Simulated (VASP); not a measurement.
Energy against volume of Yb (fcc). All values below come from PBE GGA with D3 dispersion (Becke-Johnson damping), VASP's PBE PAW potentials (set 64) (plane waves; VASP). Settings: 520 eV cut-off, 9×9×9 Γ-centred mesh, Gaussian smearing of 0.050 eV, potentials Yb_2.

The 4f electrons, a full and non-magnetic shell in divalent Yb, are frozen in the core of the potential, so they take no part in the bonding here.

```csv
V (Å³/atom),E (eV/atom)
34.678,-1.73608
35.785,-1.74406
36.892,-1.74763
37.999,-1.74733
```

Task: Fit these four points and predict the energy of the run at 39.105 Å³/atom.

Result: A cubic in V^(−2/3), the third-order Birch-Murnaghan form, passes through the four points with V0 = 37.35 Å³/atom and B0 = 18 GPa, and gives -1.7436 eV/atom there. The run gave -1.7436 eV/atom, +0.0 meV/atom from the fit; all five points give B0 = 18 GPa.

The crystal is elemental Yb in the fcc structure. The fitted equilibrium volume is 9 % below that of the starting cell.
